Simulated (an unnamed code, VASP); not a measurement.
# PtSe2: VASP beside the unnamed code

Aim: how closely do two programs agree when they are given the same cell, functional and k mesh? The cell is taken from a series of runs on this material, whose earlier steps may have relaxed, scaled, displaced or heated it; both programs get it as it stands.

Calculated with the unnamed code; plane waves, with VASP 6.6.1 beside it; LDA, spin-orbit coupling.

## (1) Starting point

The cell holds 6 atoms: 2 Pt and 4 Se. Its edges and angles: a = 3.708 Å, b = 3.708 Å, c = 37.900 Å, α = 90.0°, β = 90.0°, γ = 120.0°. Vacuum lies along c.

## (2) VASP: single point, LDA, spin-orbit coupling

With cell and atoms fixed, the geometry can't cause a difference; cores, projectors, grids and the points listed under the comparison can.

Lines of VASP's logs that name or quote its potential files are left out.

Contents of INCAR:

```
SYSTEM = PtSe2
PREC = Accurate
ENCUT = 400
EDIFF = 1E-06
NELM = 200
ISMEAR = -1
SIGMA = 0.02
LREAL = .FALSE.
ALGO = Normal
GGA = PW92
LNONCOLLINEAR = .TRUE.
MAGMOM = 0 0 0 0 0 0 0 0 0 0 0 0 0 0 0 0 0 0
NBANDS = 56
GGA_COMPAT = .FALSE.
LASPH = .TRUE.
LSORBIT = .TRUE.
LMAXMIX = 4
LORBIT = 11
LWAVE = .FALSE.
LCHARG = .FALSE.
ISIF = 2
LDIPOL = .TRUE.
IDIPOL = 3
DIPOL = 0.5 0.5 0.5
LVHAR = .TRUE.
EFERMI = MIDGAP
NELMDL = -8
KPAR = 2
```

Contents of POSCAR:

```
PtSe2
1.0
    3.7076076270      0.0000000000      0.0000000000
   -1.8538038135      3.2108823923      0.0000000000
    0.0000000000      0.0000000000     37.9000000000
Pt Se
2 4
Direct
    0.0000000000      0.0000000000      0.4372229916
    0.0000000000      0.0000000000      0.5627770084
    0.3333333333      0.6666666667      0.4704686262
    0.6666666667      0.3333333333      0.4032455286
    0.3333333333      0.6666666667      0.5967544714
    0.6666666667      0.3333333333      0.5295313738
```

Contents of KPOINTS:

```
Automatic mesh
0
Gamma
6 6 1
0 0 0
```

PAW data sets: Pt and Se (LDA family, release 64).

Launch:

```console
> mpirun -np 2 vasp_ncl
```

Numbers of over 12 decimals in the logs are rounded to 6 here.

Log:

```text
[banner, memory and clock lines left out]
running    2 mpi-ranks, on    1 nodes
 distrk:  each k-point on    1 cores,    2 groups
 distr:  one band on    1 cores,    1 groups

 POSCAR found type information on POSCAR PtSe
 POSCAR found :  2 types and       6 ions
|                                                                             |
|               ----> ADVICE to this user running VASP <----                  |
|                                                                             |
|     You enforced a specific xc type in the INCAR file but a different       |
|     [... a line on the potential file left out ...]
|     I HOPE YOU KNOW WHAT YOU ARE DOING!                                     |
|                                                                             |

 LDA part: xc-table for (Slater(with rela. corr.)+PW92), standard interpolation
 POSCAR, INCAR and KPOINTS ok, starting setup
 FFT: planning ... GRIDC
 FFT: planning ... GRID_SOFT
 FFT: planning ... GRID
 WAVECAR not read
 entering main loop
       N       E                     dE             d eps       ncg     rms          rms(c)
DAV:   1     0.334565202762E+03    0.33457E+03   -0.13301E+04   824   0.959E+02
DAV:   2     0.892026332692E+01   -0.32564E+03   -0.31299E+03  1120   0.212E+02
DAV:   3    -0.351743001626E+02   -0.44095E+02   -0.43409E+02   952   0.848E+01
DAV:   4    -0.364360461880E+02   -0.12617E+01   -0.12459E+01  1008   0.159E+01
DAV:   5    -0.364659014212E+02   -0.29855E-01   -0.29820E-01   976   0.234E+00
DAV:   6    -0.364668336321E+02   -0.93221E-03   -0.93202E-03  1024   0.430E-01
DAV:   7    -0.364668638232E+02   -0.30191E-04   -0.30189E-04  1016   0.709E-02
DAV:   8    -0.364668655157E+02   -0.16925E-05   -0.16925E-05   936   0.144E-02    0.211E+01
DAV:   9    -0.351039239293E+02    0.13629E+01   -0.85074E+00   856   0.243E+01    0.123E+01
DAV:  10    -0.348417369648E+02    0.26219E+00   -0.27189E+00   856   0.143E+01    0.631E+00
DAV:  11    -0.347392596474E+02    0.10248E+00   -0.20106E-01   864   0.303E+00    0.190E+00
DAV:  12    -0.347022005577E+02    0.37059E-01   -0.95878E-02   848   0.263E+00    0.419E-01
DAV:  13    -0.347032993277E+02   -0.10988E-02   -0.16289E-02   928   0.633E-01    0.286E-01
DAV:  14    -0.347031192054E+02    0.18012E-03   -0.47537E-04   952   0.135E-01    0.180E-01
DAV:  15    -0.347030763908E+02    0.42815E-04   -0.28269E-04   904   0.102E-01    0.403E-02
DAV:  16    -0.347030845683E+02   -0.81776E-05   -0.16450E-05   928   0.237E-02    0.193E-02
DAV:  17    -0.347030940580E+02   -0.94896E-05   -0.33200E-06   816   0.996E-03    0.641E-03
DAV:  18    -0.347031030047E+02   -0.89467E-05   -0.89370E-07   616   0.589E-03    0.158E-03
DAV:  19    -0.347031083544E+02   -0.53497E-05   -0.24710E-07   584   0.193E-03    0.107E-03
DAV:  20    -0.347031138708E+02   -0.55164E-05   -0.20219E-07   560   0.142E-03    0.698E-04
DAV:  21    -0.347031237593E+02   -0.98885E-05   -0.96329E-07   576   0.223E-03    0.510E-04
DAV:  22    -0.347031258234E+02   -0.20641E-05   -0.94478E-08   568   0.883E-04    0.468E-04
DAV:  23    -0.347031291921E+02   -0.33688E-05   -0.16557E-07   552   0.885E-04    0.282E-04
DAV:  24    -0.347031296670E+02   -0.47487E-06   -0.20190E-08   528   0.479E-04
   1 F= -.34703130E+02 E0= -.34703130E+02  d E =-.583677E-07  mag=    -0.0000    -0.0000     0.0000
```

From OUTCAR (step 2):

```text
ion  position               nearest neighbor table
   1  0.000  0.000  0.437-   3 2.48   3 2.48   3 2.48   4 2.50   4 2.50   4 2.50
   2  0.000  0.000  0.563-   6 2.48   6 2.48   6 2.48   5 2.50   5 2.50   5 2.50
   3  0.333  0.667  0.470-   1 2.48   1 2.48   1 2.48
   4  0.667  0.333  0.403-   1 2.50   1 2.50   1 2.50
   5  0.333  0.667  0.597-   2 2.50   2 2.50   2 2.50
   6  0.667  0.333  0.530-   2 2.48   2 2.48   2 2.48

  LATTYP: Found a hexagonal cell.
 ALAT       =     3.7076076270
 C/A-ratio  =    10.2222251686

 Subroutine GETGRP returns: Found 12 space group operations
 (whereof 12 operations were pure point group operations)

The static configuration has the point symmetry D_3d.

 Found      7 irreducible k-points:

   k-points           NKPTS =      7   k-points in BZ     NKDIM =      7   number of bands    NBANDS=     56

   dimension x,y,z NGX =    24 NGY =   24 NGZ =  250
   dimension x,y,z NGXF=    48 NGYF=   48 NGZF=  500

   ENCUT  =  400.0 eV  29.40 Ry    5.42 a.u.   6.05  6.05 61.81*2*pi/ulx,y,z

   NELECT =      44.0000    total number of electrons

 k-points in reciprocal lattice and weights: Automatic mesh
   0.00000000  0.00000000  0.00000000       0.028
   0.16666667  0.00000000  0.00000000       0.167
   0.33333333  0.00000000  0.00000000       0.167
   0.50000000  0.00000000  0.00000000       0.083
   0.16666667  0.16666667  0.00000000       0.167
   0.33333333  0.16666667  0.00000000       0.333
   0.33333333  0.33333333  0.00000000       0.056

 dipolmoment           0.000000      0.000000     -0.000000 electrons x Angstroem

 average (electrostatic) potential at core
       1 -77.1297       2 -77.1297       3 -67.2916       4 -67.0198       5 -67.0198
       6 -67.2916

 E-fermi :  -1.8328

 k-point     1 :       0.0000    0.0000    0.0000
  band No.  band energies     occupation
    ...
     40      -3.1041      1.00000
     41      -2.6738      1.00000
     42      -2.6738      1.00000
     43      -2.0975      1.00000
     44      -2.0975      1.00000
     45      -0.2853      0.00000
     46      -0.2853      0.00000
     47      -0.2188      0.00000
     48      -0.2188      0.00000
     49       0.3707      0.00000
    ...

 k-point     2 :       0.1667    0.0000    0.0000
  band No.  band energies     occupation
    ...
     40      -3.0316      1.00000
     41      -2.9032      1.00000
     42      -2.9032      1.00000
     43      -2.2664      1.00000
     44      -2.2664      1.00000
     45      -1.0652      0.00000
     46      -1.0652      0.00000
     47      -0.7335      0.00000
     48      -0.7335      0.00000
     49      -0.6116      0.00000
    ...

 k-point     3 :       0.3333    0.0000    0.0000
  band No.  band energies     occupation
    ...
     40      -3.8365      1.00000
     41      -3.6467      1.00000
     42      -3.6467      1.00000
     43      -2.8232      1.00000
     44      -2.8232      1.00000
     45      -1.4507      0.00000
     46      -1.4507      0.00000
     47      -0.7312      0.00000
     48      -0.7312      0.00000
     49      -0.4496      0.00000
    ...

  Total        0.3321839      0.3321839      0.3356315      0.0000000      0.0000000      0.0000000
  in kB        1.1795920      1.1795920      1.1918346      0.0000000      0.0000000      0.0000000
  external PRESSURE =       1.1836729 kB  Pullay stress =       0.0000000 kB

  energy-cutoff  :      400.00
  volume of cell :      451.19
      direct lattice vectors                 reciprocal lattice vectors
     3.707607627  0.000000000  0.000000000     0.269715704  0.155720434  0.000000000
    -1.853803813  3.210882392  0.000000000     0.000000000  0.311440868  0.000000000
     0.000000000  0.000000000 37.900000000     0.000000000  0.000000000  0.026385224

 POSITION                                       TOTAL-FORCE (eV/Angst)
 -----------------------------------------------------------------------------------
      0.00000      0.00000     16.57075         0.000000     -0.000000     -0.018637
      0.00000      0.00000     21.32925         0.000000      0.000000      0.018637
     -0.00000      2.14059     17.83076         0.000000      0.000000      0.062888
      1.85380      1.07029     15.28301         0.000000      0.000000     -0.060145
     -0.00000      2.14059     22.61699        -0.000000      0.000000      0.060145
      1.85380      1.07029     20.06924        -0.000000     -0.000000     -0.062888
 -----------------------------------------------------------------------------------
    total drift:                               -0.000000      0.000000     -0.000000

  FREE ENERGIE OF THE ION-ELECTRON SYSTEM (eV)
  ---------------------------------------------------
  free  energy   TOTEN  =       -34.7031296670 eV

  energy  without entropy=      -34.7031296086  energy(sigma->0) =      -34.70312964

 vacuum level on the upper side and lower side of the slab         3.092         3.092

 Spin-Orbit-Coupling matrix elements
 Ion:    1  E_soc:     -0.7367207
 Ion:    2  E_soc:     -0.7367207
 Ion:    3  E_soc:     -0.0328156
 Ion:    4  E_soc:     -0.0323048
 Ion:    5  E_soc:     -0.0323048
 Ion:    6  E_soc:     -0.0328156

 total charge
# of ion       s       p       d       tot
------------------------------------------
    1        0.697   0.742   8.034   9.473
    2        0.697   0.742   8.034   9.473
    3        1.490   2.241   0.080   3.811
    4        1.482   2.258   0.061   3.802
    5        1.482   2.258   0.061   3.802
    6        1.490   2.241   0.080   3.811
--------------------------------------------------
tot          7.338  10.483  16.350  34.172

 magnetization (x)
# of ion       s       p       d       tot
------------------------------------------
    1        0.000   0.000   0.000   0.000
    2        0.000  -0.000   0.000   0.000
    3        0.000   0.000   0.000   0.000
    4        0.000  -0.000  -0.000  -0.000
    5        0.000  -0.000  -0.000  -0.000
    6        0.000   0.000   0.000   0.000
--------------------------------------------------
tot          0.000   0.000   0.000   0.000

 magnetization (y)
# of ion       s       p       d       tot
------------------------------------------
    1       -0.000  -0.000  -0.000  -0.000
    2       -0.000  -0.000  -0.000  -0.000
    3       -0.000  -0.000   0.000  -0.000
    4       -0.000   0.000  -0.000   0.000
    5        0.000   0.000  -0.000   0.000
    6       -0.000  -0.000   0.000  -0.000
--------------------------------------------------
tot         -0.000  -0.000  -0.000  -0.000

 magnetization (z)
# of ion       s       p       d       tot
------------------------------------------
    1        0.000   0.000   0.000   0.000
    2        0.000   0.000   0.000   0.000
    3        0.000   0.000   0.000   0.000
    4        0.000   0.000   0.000   0.000
    5        0.000   0.000   0.000   0.000
    6        0.000   0.000   0.000   0.000
--------------------------------------------------
tot          0.000   0.000   0.000   0.000

[... 3 further parts left out ...]
```

(Continued in part 2 of 2.)

[Lines on the potential files, build, host, timing and source positions are cut from VASP's logs without a mark.]

[Logs are printed without paths, hosts, clocks, repeated set-up lines and the standing remarks that a program may print on its own settings, such as how far it seeks lower states.]

[Hosts, paths, dates, database ids (printed as entryN), source tags and the programs' standing remarks are cut or masked in the printed files.]

[VASP runs that did not converge can be left out without a line of their own.]
